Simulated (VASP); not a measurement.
# BIr (P6/mmm) in VASP: notebook

The runs below take BIr through single point, relaxation of cell and atoms, with PBE.

All numbers are computed with VASP 6.6.1; they aren't measurements. Logs are shortened: lines on timing, memory, paths and dates and some standing lists are left out, and cuts for length are marked.

### Step 1. The cell of the first run

It takes space group P6/mmm (No. 191, hexagonal). Conventional cell: a = 2.643 Å, b = 2.643 Å, c = 4.317 Å, α = 90.00°, β = 90.00°, γ = 120.00°. B (site symmetry 6/mmm) has 2 Ir at 2.16 Å and 6 B at 2.64 Å within 2.9 Å. Ir (site symmetry 6/mmm) has 2 B at 2.16 Å and 6 Ir at 2.64 Å within 2.9 Å.

The cell was generated, and may not be a known phase.

### Step 2. Single point, PBE

Contents of INCAR:

```
SYSTEM = BIr
PREC = Accurate
ENCUT = 500
EDIFF = 1E-6
ISMEAR = 0
SIGMA = 0.1
LREAL = .False.
LASPH = .True.
NELM = 120
ALGO = Normal
ISIF = 2
LWAVE = .False.
LCHARG = .True.
GGA = PE
LELF = .True.
LVHAR = .True.
NBANDS = 13
GGA_COMPAT = .False.
```

Contents of KPOINTS:

```
regular mesh
0
Gamma
  6 6 4
  0 0 0
```

Contents of POSCAR:

```
BIr
1.0
    2.6427937700      0.0000000000      0.0000000000
   -1.3213968800      2.2887265400      0.0000000000
    0.0000000000      0.0000000000      4.3168160200
B Ir
1 1
Direct
    0.0000000000      0.0000000000      0.0000000000
    0.0000000000      0.0000000000      0.5000000000
```

Potentials or basis: VASP PAW PBE potentials, release 64 (B, Ir).

Launch:

```console
> cat potpaw_PBE.64/B/POTCAR potpaw_PBE.64/Ir/POTCAR > POTCAR
> mpirun -np 1 vasp_std > vasp.out
```

OUTCAR:

```text
SYSTEM = BIr
   PREC = Accurate
   ENCUT = 500
   EDIFF = 1E-6
   ISMEAR = 0
   LREAL = .False.
   LASPH = .True.
   NELM = 120
   ISIF = 2
   GGA = PE

 ion  position               nearest neighbor table
   1  0.000  0.000  0.000-   2 2.16   2 2.16
   2  0.000  0.000  0.500-   1 2.16   1 2.16

  LATTYP: Found a hexagonal cell.
 ALAT       =     2.6427937700
 C/A-ratio  =     1.6334290133

  Lattice vectors:

 A1 = (   2.6427937700,   0.0000000000,   0.0000000000)
 A2 = (  -1.3213968800,   2.2887265400,   0.0000000000)
 A3 = (   0.0000000000,   0.0000000000,   4.3168160200)

Analysis of symmetry for initial positions (statically):
=====================================================================
 Subroutine PRICEL returns:
 Original cell was already a primitive cell.

 Routine SETGRP: Setting up the symmetry group for a
 hexagonal supercell.

 Subroutine GETGRP returns: Found 24 space group operations
 (whereof 24 operations were pure point group operations)
 out of a pool of 24 trial point group operations.

The static configuration has the point symmetry D_6h.

Analysis of symmetry for dynamics (positions and initial velocities):
=====================================================================
 Subroutine PRICEL returns:
 Original cell was already a primitive cell.

 Routine SETGRP: Setting up the symmetry group for a
 hexagonal supercell.

 Subroutine GETGRP returns: Found 24 space group operations
 (whereof 24 operations were pure point group operations)
 out of a pool of 24 trial point group operations.

The dynamic configuration has the point symmetry D_6h.

 Subroutine INISYM returns: Found 24 space group operations
 (whereof 24 operations are pure point group operations),
 and found     1 'primitive' translations

----------------------------------------------------------------------------------------

                                     Primitive cell

  volume of cell :      26.1108

  direct lattice vectors                    reciprocal lattice vectors
     2.642793770  0.000000000  0.000000000     0.378387452  0.218462096  0.000000000
    -1.321396880  2.288726540  0.000000000     0.000000000  0.436924195  0.000000000
     0.000000000  0.000000000  4.316816020     0.000000000  0.000000000  0.231652217

  length of vectors
     2.642793770  2.642793766  4.316816020     0.436924194  0.436924195  0.231652217

  position of ions in fractional coordinates (direct lattice)
     0.000000000  0.000000000  0.000000000
     0.000000000  0.000000000  0.500000000

  ion indices of the primitive-cell ions
   primitive index   ion index
                 1           1
                 2           2

----------------------------------------------------------------------------------------

 KPOINTS: regular mesh

Automatic generation of k-mesh.
 Grid dimensions read from file:
 generate k-points for:    6    6    4

 Generating k-lattice:

  Cartesian coordinates                     Fractional coordinates (reciprocal lattice)
     0.063064575  0.036410349  0.000000000     0.166666667  0.000000000  0.000000000
     0.000000000  0.072820699  0.000000000     0.000000000  0.166666667  0.000000000
     0.000000000  0.000000000  0.057913054     0.000000000  0.000000000  0.250000000

  Length of vectors
     0.072820699  0.072820699  0.057913054

  Shift w.r.t. Gamma in fractional coordinates (k-lattice)
     0.000000000  0.000000000  0.000000000

 Subroutine IBZKPT returns following result:
 ===========================================

 Found     21 irreducible k-points:

 Following reciprocal coordinates:
            Coordinates               Weight
  0.000000  0.000000  0.000000      1.000000
  0.166667  0.000000  0.000000      6.000000
  0.333333 -0.000000  0.000000      6.000000
  0.500000  0.000000  0.000000      3.000000
  0.166667  0.166667  0.000000      6.000000
  0.333333  0.166667  0.000000     12.000000
[... 13 lines left out ...]
  0.333333  0.166667  0.500000     12.000000
  0.333333  0.333333  0.500000      2.000000
   k-points           NKPTS =     21   k-points in BZ     NKDIM =     21   number of bands    NBANDS=     13
   number of dos      NEDOS =    301   number of ions     NIONS =      2
   total plane-waves  NPLWV =  12800
   dimension x,y,z NGX =    20 NGY =   20 NGZ =   32
   dimension x,y,z NGXF=    40 NGYF=   40 NGZF=   64
   ions per type =               1   1
   NGX,Y,Z   is equivalent  to a cutoff of  12.58, 12.58, 12.32 a.u.
   NGXF,Y,Z  is equivalent  to a cutoff of  25.16, 25.16, 24.65 a.u.
 SYSTEM =  BIr
   PREC   = accura    normal or accurate (medium, high low for compatibility)
   ISTART =      0    job   : 0-new  1-cont  2-samecut
   ICHARG =      2    charge: 1-file 2-atom 10-const
   ISPIN  =      1    spin polarized calculation?
   LNONCOLLINEAR =      F non collinear calculations
   LSORBIT =      F    spin-orbit coupling
   LASPH  =      T    aspherical Exc in radial PAW
   ENCUT  =  500.0 eV  36.75 Ry    6.06 a.u.   4.82  4.82  7.87*2*pi/ulx,y,z
   NELM   =    120;   NELMIN=  2; NELMDL= -5     # of ELM steps
   EDIFF  = 0.1E-05   stopping-criterion for ELM
   LREAL  =      F    real-space projection
   EDIFFG = 0.1E-04   stopping-criterion for IOM
   NSW    =      0    number of steps for IOM
   IBRION =     -1    ionic relax: 0-MD 1-quasi-New 2-CG
   NFREE  =      0    steps in history (QN), initial steepest desc. (CG)
   ISIF   =      2    stress and relaxation
   ISYM   =      2    0-nonsym 1-usesym 2-fastsym
   POTIM  = 0.5000    time-step for ionic-motion
   TEBEG  =    0.0;   TEEND  =   0.0 temperature during run
   PSTRESS=    0.0 pullay stress
   NELECT =      12.0000    total number of electrons
   NUPDOWN=      -1.0000    fix difference up-down
   EMIN   =  10.00;   EMAX   =-10.00  energy-range for DOS
   EFERMI =   0.00;   METHOD = LEGACY
   ISMEAR =     0;   SIGMA  =   0.10  broadening in eV -4-tet -1-fermi 0-gaus
   EFERMI_NEDOS =   21; number of points for ismear=-14 and -15
   IALGO  =     38    algorithm
   IMIX   =      4    mixing-type and parameters
     AMIX     =   0.40;   BMIX     =  1.00
     AMIX_MAG =   1.60;   BMIX_MAG =  1.00
  volume/ion in A,a.u.               =      13.06        88.10
  Fermi-wavevector in a.u.,A,eV,Ry     =   1.263364  2.387411 21.716088  1.596087
  Thomas-Fermi vector in A             =   2.396724
   LORBIT       =      0    0 simple, 1 ext, 2 COOP (PROOUT), +10 PAW based schemes
   GGA     = PE    functional components
   LHFCALC =     F    Hartree Fock is set to
   AEXX    =    0.0000 exact exchange contribution
   IVDW    =     0    specifies the selected vdW correction
   LEPSILON=     F    determine dielectric tensor
   LRPA    =     F    only Hartree local field effects (RPA)
 non-spin polarized calculation
 Gauss-broadening in eV      SIGMA  =   0.10
  energy-cutoff  :      500.00
  volume of cell :       26.11
 maximum number of plane-waves:       681
 NGX is ok and might be reduce to    20
   NGX =  9   NGY =  9   NGZ = 15

 number of electron      12.0000001 magnetization

 Free energy of the ion-electron system (eV)
  ---------------------------------------------------
  ext. energy  EPLUGINS =         0.00000000
  ---------------------------------------------------
  free energy    TOTEN  =       -13.47746774 eV

  energy without entropy =      -13.46907221  energy(sigma->0) =      -13.47326998

 E-fermi :   6.4589     XC(G=0): -12.1672

 val. band max:        6.4438482969   @ k =   0.1667   0.0000   0.0000
 cond. band min:       6.5555698426   @ k =   0.0000   0.0000   0.2500
 fundamental gap:      0.1117215458
 Fermi energy:         6.4589061095

 k-point     1 :       0.0000    0.0000    0.0000
  band No.  band energies     occupation
      1      -4.5212      2.00000
      2      -0.6904      2.00000
      3       3.5569      2.00000
      4       3.5569      2.00000
      5       3.9492      2.00000
      6       6.7009      0.00062
      7       6.7009      0.00062
      8       9.4814      0.00000
      9      13.7754      0.00000
     10      13.7754      0.00000
     11      18.7177      0.00000
     12      22.7658      0.00000
     13      27.3327      0.00000

 k-point     2 :       0.1667    0.0000    0.0000
  band No.  band energies     occupation
      1      -3.7596      2.00000
      2       0.2682      2.00000
      3       2.9833      2.00000
      4       3.4368      2.00000
      5       4.5204      2.00000
      6       6.4438      1.16863
      7       6.8430      0.00000
      8       9.1632      0.00000
      9      12.5300      0.00000
     10      13.0663      0.00000
     11      19.8005      0.00000
     12      23.1108      0.00000
     13      26.7762      0.00000

 k-point     3 :       0.3333   -0.0000    0.0000
  band No.  band energies     occupation
      1      -1.8435      2.00000
      2       0.6135      2.00000
      3       2.4207      2.00000
      4       3.9139      2.00000
      5       5.9636      2.00000
      6       6.9052      0.00000
      7       7.4679      0.00000
      8       7.9399      0.00000
      9      11.4430      0.00000
     10      11.8998      0.00000
     11      20.9442      0.00000
     12      21.7502      0.00000
     13      22.5528      0.00000

 k-point     4 :       0.5000    0.0000    0.0000
  band No.  band energies     occupation
      1      -0.4523      2.00000
      2       0.6370      2.00000
      3       1.9499      2.00000
      4       3.0066      2.00000
      5       5.7381      2.00000
      6       7.8978      0.00000
      7       8.5448      0.00000
      8       9.9060      0.00000
      9      11.2671      0.00000
     10      11.3415      0.00000
     11      17.6087      0.00000
     12      21.0712      0.00000
     13      21.3412      0.00000

 k-point     5 :       0.1667    0.1667    0.0000
  band No.  band energies     occupation
      1      -2.3979      2.00000
      2       1.7614      2.00000
      3       2.1594      2.00000
      4       2.7887      2.00000
      5       5.7462      2.00000
      6       6.3402      1.90671
      7       7.4317      0.00000
      8       8.7097      0.00000
      9      11.0030      0.00000
     10      12.0163      0.00000
     11      20.9365      0.00000
     12      23.1466      0.00000
     13      24.3906      0.00000
[... 209 lines left out ...]
 k-point    19 :       0.1667    0.1667    0.5000
  band No.  band energies     occupation
      1      -1.1161      2.00000
      2       0.7487      2.00000
      3       1.9457      2.00000
      4       2.2050      2.00000
      5       4.3918      2.00000
      6       5.2321      2.00000
      7       6.8200      0.00000
      8      10.5777      0.00000
      9      12.3126      0.00000
     10      17.7516      0.00000
     11      20.4685      0.00000
     12      20.8772      0.00000
     13      22.2262      0.00000

 k-point    20 :       0.3333    0.1667    0.5000
  band No.  band energies     occupation
      1       0.3888      2.00000
      2       1.1213      2.00000
      3       2.1361      2.00000
      4       3.3077      2.00000
      5       4.5578      2.00000
      6       4.6288      2.00000
      7       8.0343      0.00000
      8      10.3573      0.00000
      9      10.9993      0.00000
     10      13.9447      0.00000
     11      19.6437      0.00000
     12      21.2079      0.00000
     13      21.5652      0.00000

 k-point    21 :       0.3333    0.3333    0.5000
  band No.  band energies     occupation
      1       1.9989      2.00000
      2       1.9989      2.00000
      3       2.3980      2.00000
      4       3.1706      2.00000
      5       3.1706      2.00000
      6       4.2265      2.00000
      7       8.5663      0.00000
      8       8.5663      0.00000
      9      11.5494      0.00000
     10      15.2326      0.00000
     11      15.2326      0.00000
     12      21.7634      0.00000
     13      25.1877      0.00000

------------------------ aborting loop because EDIFF is reached ----------------------------------------

  FORCE on cell =-STRESS in cart. coord.  units (eV):
  Direction    XX          YY          ZZ          XY          YZ          ZX
  --------------------------------------------------------------------------------------
  -------------------------------------------------------------------------------------
  Total        2.3482472      2.3482472     -5.5442140      0.0000000      0.0000000      0.0000000
  in kB      144.0899470    144.0899468   -340.1965060      0.0000003      0.0000000      0.0000000
  external PRESSURE =     -17.3388707 kB  Pullay stress =       0.0000000 kB

 VOLUME and BASIS-vectors are now :
 -----------------------------------------------------------------------------
  energy-cutoff  :      500.00
  volume of cell :       26.11
      direct lattice vectors                 reciprocal lattice vectors
     2.642793770  0.000000000  0.000000000     0.378387452  0.218462096  0.000000000
    -1.321396880  2.288726540  0.000000000     0.000000000  0.436924195  0.000000000
     0.000000000  0.000000000  4.316816020     0.000000000  0.000000000  0.231652217

 POSITION                                       TOTAL-FORCE (eV/Angst)
 -----------------------------------------------------------------------------------
      0.00000      0.00000      0.00000         0.000000      0.000000      0.000000
      0.00000      0.00000      2.15841        -0.000000      0.000000      0.000000
 -----------------------------------------------------------------------------------
    total drift:                                0.000000      0.000000      0.000000

  FREE ENERGIE OF THE ION-ELECTRON SYSTEM (eV)
  ---------------------------------------------------
  free  energy   TOTEN  =       -13.4774677450 eV

  energy  without entropy=      -13.4690722095  energy(sigma->0) =      -13.47326998
```

Wall time 5.2 s (1 thread of Intel Xeon (Emerald Rapids), shared host); peak memory 0.14 GiB.

What came out:

* Free energy: -13.4775 eV
* Pressure: -1.7 GPa
* Band gap on the k mesh: zero (bands 6 and 7 overlap by 1.78 eV)

Caveat: the k points lie up to 0.46 Å⁻¹ apart, too coarse for converged energies and pressures of a metal; spin-orbit coupling is left out, which moves the levels of the heavy elements.

(Continued in part 2 of 2.)

The gap in the log of VASP goes by the Fermi energy; the results here count the filled bands.